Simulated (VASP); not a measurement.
OSZICAR of a VASP run on BaSrTi₂O₆:

OSZICAR:
```
       N       E                     dE             d eps       ncg     rms          rms(c)
DAV:   1    -0.155095714120E+03   -0.15510E+03   -0.23986E-03  2100   0.422E-01    0.314E-01
DAV:   2    -0.155104720541E+03   -0.90064E-02   -0.21003E-02  2000   0.101E+00    0.725E-01
DAV:   3    -0.155116181927E+03   -0.11461E-01   -0.10544E-02  2096   0.710E-01    0.134E+00
DAV:   4    -0.155091976134E+03    0.24206E-01   -0.52170E-03  2040   0.584E-01    0.258E-01
DAV:   5    -0.155092830449E+03   -0.85431E-03   -0.12126E-03  1916   0.211E-01    0.357E-02
DAV:   6    -0.155092855691E+03   -0.25242E-04   -0.23570E-04  1896   0.528E-02    0.390E-02
DAV:   7    -0.155092832001E+03    0.23690E-04   -0.18264E-05  1960   0.222E-02    0.141E-02
DAV:   8    -0.155092834911E+03   -0.29095E-05   -0.70810E-06  1696   0.136E-02    0.969E-03
DAV:   9    -0.155092836882E+03   -0.19711E-05   -0.48174E-06  1568   0.103E-02    0.151E-02
DAV:  10    -0.155092834441E+03    0.24406E-05   -0.19010E-06  1308   0.698E-03    0.563E-03
DAV:  11    -0.155092834815E+03   -0.37375E-06   -0.92975E-07  1052   0.440E-03
   1 F= -.15509283E+03 E0= -.15509171E+03  d E =-.338834E-02
```

Task: Which electronic solver shows in the log?

Result: It is blocked Davidson (ALGO = Normal, or the opening steps of other solvers). The INCAR had ALGO = Normal.

Task: Can the final energy be trusted as converged?

Result: Self-consistency was reached. It stopped with EDIFF = 1E-6, NELM = 100 (PBE GGA, plane waves, VASP's PBE PAW potentials (set 64)).

The cell is a stack of two materials on one in-plane lattice.
